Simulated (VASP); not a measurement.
A cell of YN (rock salt) near equilibrium:

```
CELL_PARAMETERS angstrom
      0.00000     2.45244     2.45244
      2.45244     0.00000     2.45244
      2.45244     2.45244     0.00000
ATOMIC_POSITIONS crystal
  Y  0.00000 0.00000 0.00000
  N  0.50000 0.50000 0.50000
```

These are PBE GGA, VASP's PBE PAW potentials (set 64) (plane waves; VASP 6.6.1) values and carry that method's errors.

```
run               ΔE (meV/atom)    σxx    σyy    σzz  largest shear component, with its sign (GPa)  largest force (eV/Å)  gap (eV)
----------------  -------------  -----  -----  -----  --------------------------------------------  --------------------  --------
as it is                    0.0  -0.11  -0.11  -0.11                                          0.00                 0.000      0.20
after one change            0.3  -0.52  -1.63  -0.52                                          0.00                 0.000      0.20
```
Stress is in GPa, positive when the cell is compressed; gaps are those on the k-mesh, and 0.00 means metallic.

Problem. Which change was made?
A) uniaxial strain of -1.5 % along y
B) uniaxial strain of +0.5 % along y
C) atom 2 (N) moved by -0.050 Å along y
D) atom 2 (N) moved by -0.075 Å along x

Solution. B, uniaxial strain of +0.5 % along y

The compound is YN in the rock salt structure.
